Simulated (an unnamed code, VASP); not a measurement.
# SnTeSe in two plane-wave programs, part 2 of 2

Aim: how closely do two programs agree when they are given the same cell, functional and k mesh? Of the first pair: The structure shown is the start of the unnamed-code relaxation below; VASP solves that cell, so the two are compared at the walk's first step.

VASP 6.6.1 and the unnamed code.

So far. Step 3 (VASP: single point, PBE, start cell, pair 1): The run ends at a pressure of -0.02 GPa, with forces up to 0.14 eV/Å.

## (6) VASP: single point, PBE, relaxed cell, pair 2

Level of this step: PBE; plane waves and PAW (Sn_d, Se, Te) (VASP).

The same cell, functional, mesh and smearing now go to VASP, with its own data sets.

INCAR

```
SYSTEM = SnTeSe
PREC = Accurate
ENCUT = 400
EDIFF = 1E-06
NELM = 120
ISMEAR = 0
SIGMA = 0.1
LREAL = .FALSE.
ALGO = Normal
GGA = PE
NBANDS = 19
LORBIT = 11
LWAVE = .FALSE.
LCHARG = .FALSE.
ISIF = 2
LDIPOL = .TRUE.
IDIPOL = 3
DIPOL = 0.5 0.5 0.332
LVHAR = .TRUE.
LASPH = .TRUE.
GGA_COMPAT = .FALSE.
NELMDL = -8
KPAR = 2
```

POSCAR

```
SnTeSe
1.0
    3.9904841457      0.0000000000      0.0000000000
   -1.9952420729      3.4558606435      0.0000000000
    0.0000000000      0.0000000000     30.0000000000
Sn Se Te
1 1 1
Direct
    0.0000000000      0.0000000000      0.3353424374
    0.3333333333      0.6666666667      0.3873877349
    0.6666666667      0.3333333333      0.2739364943
```

KPOINTS

```
Automatic mesh
0
Gamma
12 12 1
0 0 0
```

Potentials, in the order of the species: Sn_d, Se and Te (PBE family, release 64).

Launch:

```bash
mpirun -np 2 vasp_std
```

Numbers of over 12 decimals in the logs are rounded to 6 here.

What it wrote:

```text
[... set-up lines as in an earlier step ...]
 entering main loop
       N       E                     dE             d eps       ncg     rms          rms(c)
DAV:   1     0.153702996930E+03    0.15370E+03   -0.92776E+03   874   0.826E+02
DAV:   2     0.491967468190E+01   -0.14878E+03   -0.14640E+03   975   0.203E+02
DAV:   3    -0.107027675241E+02   -0.15622E+02   -0.15560E+02   906   0.755E+01
DAV:   4    -0.111924156931E+02   -0.48965E+00   -0.48875E+00  1044   0.164E+01
[...]
DAV:  23    -0.110137175220E+02   -0.37098E-05   -0.60747E-08   824   0.101E-03    0.920E-04
DAV:  24    -0.110137207939E+02   -0.32719E-05   -0.50379E-08   743   0.100E-03    0.182E-04
DAV:  25    -0.110137214839E+02   -0.69001E-06   -0.26237E-08   798   0.495E-04
   1 F= -.11013721E+02 E0= -.11010611E+02  d E =-.622154E-02
```

Parts of OUTCAR (step 6):

```text
  Total       -0.0029440     -0.0029440      0.0175643      0.0000000      0.0000000      0.0000000
  in kB       -0.0114012     -0.0114012      0.0680203      0.0000000      0.0000000      0.0000000
  external PRESSURE =       0.0150726 kB  Pullay stress =       0.0000000 kB

 POSITION                                       TOTAL-FORCE (eV/Angst)
 -----------------------------------------------------------------------------------
      0.00000      0.00000     10.06027         0.000000      0.000000     -0.000532
     -0.00000      2.30391     11.62163        -0.000000      0.000000      0.012627
      1.99524      1.15195      8.21809         0.000000     -0.000000     -0.012096
 -----------------------------------------------------------------------------------
    total drift:                                0.000000      0.000000     -0.000805

  FREE ENERGIE OF THE ION-ELECTRON SYSTEM (eV)
  ---------------------------------------------------
  free  energy   TOTEN  =       -11.0137214839 eV

  energy  without entropy=      -11.0074999418  energy(sigma->0) =      -11.01061071

[... 1 part as in an earlier step ...]

[... 2 further parts left out ...]
[key lines of the parts left out:]
E-fermi :  -3.0118
```

The run ends at a pressure of 0.00 GPa, with forces up to 0.013 eV/Å.

## (7) Comparison

What differs besides the data sets and the points named for the pairs above, as far as they apply: the data sets hold 46 valence electrons in the unnamed code (on its default PAW (the set named soft_2) files) and 26 in VASP. Total energies have different zeros and are not compared.

The largest component of a force difference here is 13 meV/Å. Where the cell holds vacuum, a pressure given here is an average over it and none of the material.

## (8) the unnamed code: relaxation, PBE

The two programs are compared at the cell with which this relaxation starts, whose forces are those of its first step.

The structure compared here is the start of the unnamed-code relaxation; VASP solves that cell, so the two are compared at the walk's first step.

input.yaml

```yaml
crystal:
  lattice:
    - [3.9904841457, 0.0, 0.0]
    - [-1.9952420729, 3.4558606435, 0.0]
    - [0.0, 0.0, 30.0]
  atoms:
    - { symbol: Sn, position: [0.0, 0.0, 0.3353424374] }
    - { symbol: Se, position: [0.3333333333, 0.6666666667, 0.3873877349] }
    - { symbol: Te, position: [0.6666666667, 0.3333333333, 0.2739364943] }
  periodic: [true, true, false]
kpoints:
  mp_grid: { grid: [12, 12, 1] }
hamiltonian:
  xc: pbe
scf:
  occupations: { method: methfessel_paxton, width: 0.15 }
output:
  forces: true
  stress: true
  eigenvalues: true
  write_density: true
  write_potential: true
  elf: true
  volumetric_format: npy
relax:
  adjacent_minimum: "off"
  f_tol: 0.001
  max_steps: 60
  cell: { stress_2d_tol: 0.002 }
```

Launch:

```bash
dft run input.yaml --threads 8 --pin off --max-ram 14336MiB --backend cpu --events-out ev --progress --plain --runs-dir out
```

What it wrote:

```text
[...]
Crystal: 3 atoms, lattice volume = 413.717 Å³
Basis set: ecut = 420 eV, 8177 PW (Γ), exchange–correlation on 54×54×432 points (8 copies of the dense FFT grid, shifted against one another)
Bands: 28, of which v1, the nominal top of the filled ones, is band 23 counted from 1 (22 counted from 0)
Symmetry: 6 space group operations
[...]
° read free of the cell's end (the report's vacuum.weakly_bound_levels)
--- Relaxed structure (5 steps of the walk, 4 accepted, 1 SCFs on fresh bases) ---
[...]
cell:  # Å, volume = 413.9343 Å³
    - [3.991534, 2.887519660094373e-11, 0]
    - [-1.995767, 3.456769, 0]
    - [0, 0, 30.0]
  atoms:
    - { symbol: Sn, position: [0, 0, 0.335310] }
    - { symbol: Se, position: [0.333333, 0.666667, 0.387358] }
    - { symbol: Te, position: [0.666667, 0.333333, 0.273999] }
[key lines of the parts left out:]
SCF converged after 8 iterations
Free energy (F): -18473.773354 eV
Fermi energy:    -5.225921 eV
P = ½ c Tr σ = 0.0002 N/m
```

Wall time 19 s (8 threads of Arm Neoverse V2, shared host).

## (9) VASP: single point, PBE, start cell, pair 3

The same cell, functional, mesh and smearing now go to VASP, with its own data sets.

Edit INCAR of step 6 so:

```diff
@@ -5,4 +5,4 @@
 NELM = 120
-ISMEAR = 0
-SIGMA = 0.1
+ISMEAR = 1
+SIGMA = 0.15
 LREAL = .FALSE.
```

POSCAR

```
SnTeSe
1.0
    3.9904840000      0.0000000000      0.0000000000
   -1.9952420000      3.4558610000      0.0000000000
    0.0000000000      0.0000000000     30.0000000000
Sn Se Te
1 1 1
Direct
    0.0000000000      0.0000000000      0.3353424333
    0.3333332851      0.6666665702      0.3873877333
    0.6666667149      0.3333334298      0.2739365000
```

KPOINTS is that of step 6.

Launch:

```bash
mpirun -np 2 vasp_std
```

What it wrote:

```text
[... set-up lines as in an earlier step ...]
 entering main loop
       N       E                     dE             d eps       ncg     rms          rms(c)
DAV:   1     0.153707578645E+03    0.15371E+03   -0.92776E+03   874   0.826E+02
DAV:   2     0.492177136249E+01   -0.14879E+03   -0.14640E+03   975   0.203E+02
DAV:   3    -0.107003118520E+02   -0.15622E+02   -0.15561E+02   906   0.755E+01
DAV:   4    -0.111899628468E+02   -0.48965E+00   -0.48879E+00  1044   0.164E+01
[...]
DAV:  23    -0.110109345576E+02   -0.39715E-05   -0.72369E-08   821   0.109E-03    0.104E-03
DAV:  24    -0.110109376943E+02   -0.31367E-05   -0.40804E-08   758   0.932E-04    0.222E-04
DAV:  25    -0.110109384023E+02   -0.70801E-06   -0.30633E-08   783   0.471E-04
   1 F= -.11010938E+02 E0= -.11010673E+02  d E =-.797531E-03
```

OUTCAR, selected parts (step 9):

```text
  Total       -0.0023816     -0.0023816     -0.0018665     -0.0000000      0.0000000      0.0000000
  in kB       -0.0092231     -0.0092231     -0.0072284     -0.0000000      0.0000000      0.0000000
  external PRESSURE =      -0.0085582 kB  Pullay stress =       0.0000000 kB

 POSITION                                       TOTAL-FORCE (eV/Angst)
 -----------------------------------------------------------------------------------
      0.00000      0.00000     10.06027         0.000000      0.000000     -0.011306
     -0.00000      2.30391     11.62163         0.000000     -0.000000      0.012716
      1.99524      1.15195      8.21809        -0.000000     -0.000000     -0.001411
 -----------------------------------------------------------------------------------
    total drift:                                0.000000      0.000021     -0.000811

  FREE ENERGIE OF THE ION-ELECTRON SYSTEM (eV)
  ---------------------------------------------------
  free  energy   TOTEN  =       -11.0109384023 eV

  energy  without entropy=      -11.0101408711  energy(sigma->0) =      -11.01067256

[... 1 part as in an earlier step ...]

[... 2 further parts left out ...]
[key lines of the parts left out:]
E-fermi :  -3.0109
```

The run ends at a pressure of 0.00 GPa, with forces up to 0.013 eV/Å.

## (10) Side by side

What differs besides the data sets and the points named for the pairs above, as far as they apply: the data sets hold 46 valence electrons in the unnamed code (on its default PAW (the set named soft_2) files) and 26 in VASP. Total energies have different zeros and are not compared.

The largest component of a force difference here is 13 meV/Å. Where the cell holds vacuum, a pressure given here is an average over it and none of the material.

## (11) Summary of results

| Quantity | Value |
| --- | --- |
| r.m.s. force difference (single point, PBE, start cell, pair 1) | 5.7 meV/Å |
| r.m.s. force difference (single point, PBE, relaxed cell, pair 2) | 5.9 meV/Å |
| r.m.s. force difference (single point, PBE, start cell, pair 3) | 5.9 meV/Å |

In words: The r.m.s. force difference is 5.9 meV/Å (single point, PBE, start cell, pair 3), within the 12 meV/Å picked in this series as the mark of a large difference. The data sets hold unlike numbers of valence electrons (46 in the unnamed code and 26 in VASP), so part of the differences may come from the potentials. 1 further pair of this series is not shown here. Such differences can come from data sets, numerical settings and the points named under the comparisons, not from the functional's error against experiment.

[Lines on the potential files, build, host, timing and source positions are cut from VASP's logs without a mark.]

[Logs are printed without paths, hosts, clocks, repeated set-up lines and the standing remarks that a program may print on its own settings, such as how far it seeks lower states.]

[Hosts, paths, dates, database ids (printed as entryN), source tags and the programs' standing remarks are cut or masked in the printed files.]

[VASP runs that did not converge can be left out without a line of their own.]
